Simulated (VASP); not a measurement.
# KTiBr3 (Pm-3m) in VASP: notebook

The runs below take KTiBr3 through single point, relaxation of cell and atoms, with LDA.

All numbers are computed with VASP 6.6.1; they aren't measurements. Logs are shortened: lines on timing, memory, paths and dates and some standing lists are left out, and cuts for length are marked.

## Step 1: The cell of the first run

The structure is cubic, space group Pm-3m (No. 221). Conventional cell: a = 5.075 Å, b = 5.075 Å, c = 5.075 Å, α = 90.00°, β = 90.00°, γ = 90.00°. Within 4.7 Å of K (site symmetry m-3m) lie 12 Br at 3.59 Å and 8 Ti at 4.40 Å. Within 3.3 Å of Ti (site symmetry m-3m) lie 6 Br at 2.54 Å. Within 3.3 Å of Br (site symmetry 4/mmm) lie 2 Ti at 2.54 Å.

## Step 2: Single point, LDA

The input, INCAR:

```
SYSTEM = KTiBr3
ALGO = Normal
EDIFF = 1E-6
ENCUT = 520
ISIF = 2
ISMEAR = -1
LASPH = .True.
LCHARG = .False.
LREAL = .False.
LWAVE = .False.
NBANDS = 29
NELM = 60
PREC = Accurate
SIGMA = 0.02
```

The input, KPOINTS:

```
k-points
0
Gamma
  4 4 4
  0 0 0
```

The input, POSCAR:

```
KTiBr3
1.0
    5.0750055885      0.0000000000      0.0000000000
    0.0000000000      5.0750055885      0.0000000000
    0.0000000000      0.0000000000      5.0750055885
K Ti Br
1 1 3
Direct
    0.0000000000      0.0000000000      0.0000000000
    0.5000000000      0.5000000000      0.5000000000
    0.5000000000      0.5000000000      0.0000000000
    0.5000000000      0.0000000000      0.5000000000
    0.0000000000      0.5000000000      0.5000000000
```

Potentials or basis: VASP PAW LDA potentials, release 64 (K_sv, Ti_sv, Br).

Run with:

```bash
cat potpaw_LDA.64/K_sv/POTCAR potpaw_LDA.64/Ti_sv/POTCAR potpaw_LDA.64/Br/POTCAR > POTCAR
mpirun -np 1 vasp_std > vasp.out
```

OUTCAR:

```text
SYSTEM = KTiBr3
   EDIFF = 1E-6
   ENCUT = 520
   ISIF = 2
   ISMEAR = -1
   LASPH = .True.
   LREAL = .False.
   NELM = 60
   PREC = Accurate

 ion  position               nearest neighbor table
   1  0.000  0.000  0.000-
   2  0.500  0.500  0.500-   3 2.54   4 2.54   5 2.54   3 2.54   4 2.54   5 2.54
   3  0.500  0.500  0.000-   2 2.54   2 2.54
   4  0.500  0.000  0.500-   2 2.54   2 2.54
   5  0.000  0.500  0.500-   2 2.54   2 2.54

  LATTYP: Found a simple cubic cell.
 ALAT       =     5.0750055885

  Lattice vectors:

 A1 = (   5.0750055885,   0.0000000000,   0.0000000000)
 A2 = (   0.0000000000,   5.0750055885,   0.0000000000)
 A3 = (   0.0000000000,   0.0000000000,   5.0750055885)

Analysis of symmetry for initial positions (statically):
=====================================================================
 Subroutine PRICEL returns:
 Original cell was already a primitive cell.

 Routine SETGRP: Setting up the symmetry group for a
 simple cubic supercell.

 Subroutine GETGRP returns: Found 48 space group operations
 (whereof 48 operations were pure point group operations)
 out of a pool of 48 trial point group operations.

The static configuration has the point symmetry O_h .

Analysis of symmetry for dynamics (positions and initial velocities):
=====================================================================
 Subroutine PRICEL returns:
 Original cell was already a primitive cell.

 Routine SETGRP: Setting up the symmetry group for a
 simple cubic supercell.

 Subroutine GETGRP returns: Found 48 space group operations
 (whereof 48 operations were pure point group operations)
 out of a pool of 48 trial point group operations.

The dynamic configuration has the point symmetry O_h .

 Subroutine INISYM returns: Found 48 space group operations
 (whereof 48 operations are pure point group operations),
 and found     1 'primitive' translations

----------------------------------------------------------------------------------------

                                     Primitive cell

  volume of cell :     130.7102

  direct lattice vectors                    reciprocal lattice vectors
     5.075005588  0.000000000  0.000000000     0.197044118  0.000000000  0.000000000
     0.000000000  5.075005588  0.000000000     0.000000000  0.197044118  0.000000000
     0.000000000  0.000000000  5.075005588     0.000000000  0.000000000  0.197044118

  length of vectors
     5.075005588  5.075005588  5.075005588     0.197044118  0.197044118  0.197044118

  position of ions in fractional coordinates (direct lattice)
     0.000000000  0.000000000  0.000000000
     0.500000000  0.500000000  0.500000000
     0.500000000  0.500000000  0.000000000
     0.500000000  0.000000000  0.500000000
     0.000000000  0.500000000  0.500000000

  ion indices of the primitive-cell ions
   primitive index   ion index
                 1           1
                 2           2
                 3           3
                 4           4
                 5           5

----------------------------------------------------------------------------------------

 KPOINTS: k-points

Automatic generation of k-mesh.
 Grid dimensions read from file:
 generate k-points for:    4    4    4

 Generating k-lattice:

  Cartesian coordinates                     Fractional coordinates (reciprocal lattice)
     0.049261029  0.000000000  0.000000000     0.250000000  0.000000000  0.000000000
     0.000000000  0.049261029  0.000000000     0.000000000  0.250000000  0.000000000
     0.000000000  0.000000000  0.049261029     0.000000000  0.000000000  0.250000000

  Length of vectors
     0.049261029  0.049261029  0.049261029

  Shift w.r.t. Gamma in fractional coordinates (k-lattice)
     0.000000000  0.000000000  0.000000000

 Subroutine IBZKPT returns following result:
 ===========================================

 Found     10 irreducible k-points:

 Following reciprocal coordinates:
            Coordinates               Weight
  0.000000  0.000000  0.000000      1.000000
  0.250000  0.000000  0.000000      6.000000
  0.500000  0.000000  0.000000      3.000000
  0.250000  0.250000  0.000000     12.000000
  0.500000  0.250000  0.000000     12.000000
  0.500000  0.500000  0.000000      3.000000
  0.250000  0.250000  0.250000      8.000000
  0.500000  0.250000  0.250000     12.000000
  0.500000  0.500000  0.250000      6.000000
  0.500000  0.500000  0.500000      1.000000
   k-points           NKPTS =     10   k-points in BZ     NKDIM =     10   number of bands    NBANDS=     29
   number of dos      NEDOS =    301   number of ions     NIONS =      5
   total plane-waves  NPLWV =  64000
   dimension x,y,z NGX =    40 NGY =   40 NGZ =   40
   dimension x,y,z NGXF=    80 NGYF=   80 NGZF=   80
   ions per type =               1   1   3
   NGX,Y,Z   is equivalent  to a cutoff of  13.10, 13.10, 13.10 a.u.
   NGXF,Y,Z  is equivalent  to a cutoff of  26.21, 26.21, 26.21 a.u.
 SYSTEM =  KTiBr3
   PREC   = accura    normal or accurate (medium, high low for compatibility)
   ISTART =      0    job   : 0-new  1-cont  2-samecut
   ICHARG =      2    charge: 1-file 2-atom 10-const
   ISPIN  =      1    spin polarized calculation?
   LNONCOLLINEAR =      F non collinear calculations
   LSORBIT =      F    spin-orbit coupling
   LASPH  =      T    aspherical Exc in radial PAW
   ENCUT  =  520.0 eV  38.22 Ry    6.18 a.u.   9.44  9.44  9.44*2*pi/ulx,y,z
   NELM   =     60;   NELMIN=  2; NELMDL= -5     # of ELM steps
   EDIFF  = 0.1E-05   stopping-criterion for ELM
   LREAL  =      F    real-space projection
   EDIFFG = 0.1E-04   stopping-criterion for IOM
   NSW    =      0    number of steps for IOM
   IBRION =     -1    ionic relax: 0-MD 1-quasi-New 2-CG
   NFREE  =      0    steps in history (QN), initial steepest desc. (CG)
   ISIF   =      2    stress and relaxation
   ISYM   =      2    0-nonsym 1-usesym 2-fastsym
   POTIM  = 0.5000    time-step for ionic-motion
   TEBEG  =    0.0;   TEEND  =   0.0 temperature during run
   PSTRESS=    0.0 pullay stress
   NELECT =      42.0000    total number of electrons
   NUPDOWN=      -1.0000    fix difference up-down
   EMIN   =  10.00;   EMAX   =-10.00  energy-range for DOS
   EFERMI =   0.00;   METHOD = LEGACY
   ISMEAR =    -1;   SIGMA  =   0.02  broadening in eV -4-tet -1-fermi 0-gaus
   EFERMI_NEDOS =   21; number of points for ismear=-14 and -15
   IALGO  =     38    algorithm
   IMIX   =      4    mixing-type and parameters
     AMIX     =   0.40;   BMIX     =  1.00
     AMIX_MAG =   1.60;   BMIX_MAG =  1.00
  volume/ion in A,a.u.               =      26.14       176.42
  Fermi-wavevector in a.u.,A,eV,Ry     =   1.121299  2.118948 17.106758  1.257311
  Thomas-Fermi vector in A             =   2.257951
   LORBIT       =      0    0 simple, 1 ext, 2 COOP (PROOUT), +10 PAW based schemes
   GGA     = CA    functional components
   LHFCALC =     F    Hartree Fock is set to
   AEXX    =    0.0000 exact exchange contribution
   IVDW    =     0    specifies the selected vdW correction
   LEPSILON=     F    determine dielectric tensor
   LRPA    =     F    only Hartree local field effects (RPA)
 non-spin polarized calculation
  energy-cutoff  :      520.00
  volume of cell :      130.71
 maximum number of plane-waves:      3575
 NGX is ok and might be reduce to    40
   NGX = 19   NGY = 19   NGZ = 19

 number of electron      42.0000009 magnetization

 Free energy of the ion-electron system (eV)
  ---------------------------------------------------
  ext. energy  EPLUGINS =         0.00000000
  ---------------------------------------------------
  free energy    TOTEN  =       -22.17145822 eV

  energy without entropy =      -22.16680286  energy(sigma->0) =      -22.16913054

 E-fermi :   4.5060     XC(G=0):  -9.3199

 val. band max:        4.3904516076   @ k =   0.2500   0.2500   0.0000
 cond. band min:       4.5083168101   @ k =   0.2500   0.2500   0.2500
 fundamental gap:      0.1178652025
 Fermi energy:         4.5060352221

 k-point     1 :       0.0000    0.0000    0.0000
  band No.  band energies     occupation
      1     -52.5925      2.00000
      2     -29.3169      2.00000
      3     -29.3169      2.00000
      4     -29.3169      2.00000
      5     -26.9905      2.00000
      6     -13.0104      2.00000
[... 21 lines left out ...]
     28       6.9681      0.00000
     29       7.0854      0.00000

 k-point     2 :       0.2500    0.0000    0.0000
  band No.  band energies     occupation
      1     -52.5925      2.00000
      2     -29.3192      2.00000
      3     -29.3168      2.00000
      4     -29.3168      2.00000
      5     -26.9902      2.00000
      6     -12.9084      2.00000
[... 21 lines left out ...]
     28       7.7662      0.00000
     29       8.3256      0.00000

 k-point     3 :       0.5000    0.0000    0.0000
  band No.  band energies     occupation
      1     -52.5925      2.00000
      2     -29.3215      2.00000
      3     -29.3167      2.00000
      4     -29.3167      2.00000
      5     -26.9898      2.00000
      6     -12.7856      2.00000
[... 21 lines left out ...]
     28       8.7557      0.00000
     29       8.8171      0.00000

 k-point     4 :       0.2500    0.2500    0.0000
  band No.  band energies     occupation
      1     -52.5925      2.00000
      2     -29.3191      2.00000
      3     -29.3191      2.00000
      4     -29.3167      2.00000
      5     -26.9899      2.00000
      6     -12.7981      2.00000
[... 149 lines left out ...]
     28       8.8476      0.00000
     29       9.1698      0.00000

 k-point     9 :       0.5000    0.5000    0.2500
  band No.  band energies     occupation
      1     -52.5925      2.00000
      2     -29.3213      2.00000
      3     -29.3213      2.00000
      4     -29.3189      2.00000
      5     -26.9889      2.00000
      6     -12.3527      2.00000
[... 21 lines left out ...]
     28       8.3716      0.00000
     29       8.4636      0.00000

 k-point    10 :       0.5000    0.5000    0.5000
  band No.  band energies     occupation
      1     -52.5925      2.00000
      2     -29.3212      2.00000
      3     -29.3212      2.00000
      4     -29.3212      2.00000
      5     -26.9887      2.00000
      6     -12.2607      2.00000
[... 21 lines left out ...]
     28       7.9115      0.00000
     29       7.9115      0.00000

------------------------ aborting loop because EDIFF is reached ----------------------------------------

  FORCE on cell =-STRESS in cart. coord.  units (eV):
  Direction    XX          YY          ZZ          XY          YZ          ZX
  --------------------------------------------------------------------------------------
  -------------------------------------------------------------------------------------
  Total        0.0812767      0.0812767      0.0812767     -0.0000000     -0.0000000      0.0000000
  in kB        0.9962468      0.9962468      0.9962468     -0.0000000     -0.0000000      0.0000000
  external PRESSURE =       0.9962468 kB  Pullay stress =       0.0000000 kB

 VOLUME and BASIS-vectors are now :
 -----------------------------------------------------------------------------
  energy-cutoff  :      520.00
  volume of cell :      130.71
      direct lattice vectors                 reciprocal lattice vectors
     5.075005588  0.000000000  0.000000000     0.197044118  0.000000000  0.000000000
     0.000000000  5.075005588  0.000000000     0.000000000  0.197044118  0.000000000
     0.000000000  0.000000000  5.075005588     0.000000000  0.000000000  0.197044118

 POSITION                                       TOTAL-FORCE (eV/Angst)
 -----------------------------------------------------------------------------------
      0.00000      0.00000      0.00000         0.000000      0.000000      0.000000
      2.53750      2.53750      2.53750         0.000000      0.000000      0.000000
      2.53750      2.53750      0.00000         0.000000      0.000000      0.000000
      2.53750      0.00000      2.53750         0.000000      0.000000      0.000000
      0.00000      2.53750      2.53750         0.000000      0.000000      0.000000
 -----------------------------------------------------------------------------------
    total drift:                                0.000000      0.000000     -0.000000

  FREE ENERGIE OF THE ION-ELECTRON SYSTEM (eV)
  ---------------------------------------------------
  free  energy   TOTEN  =       -22.1714582237 eV

  energy  without entropy=      -22.1668028553  energy(sigma->0) =      -22.16913054
```

Wall time 16 s (1 thread of Intel Xeon 6975P-C (Granite Rapids), shared host); peak memory 0.21 GiB.

Results:

```yaml
Free_energy: -22.1715 eV
Pressure: 0.1 GPa
Band_gap_on_the_k_mesh: zero (band 21 reaches 5.33 eV, above the bottom of band 22 at 3.68 eV)
```

Caveat: semilocal functionals often make such compounds metallic where correlation or magnetic order opens a gap, which also shifts bond lengths.

[end of part 1 of 2]
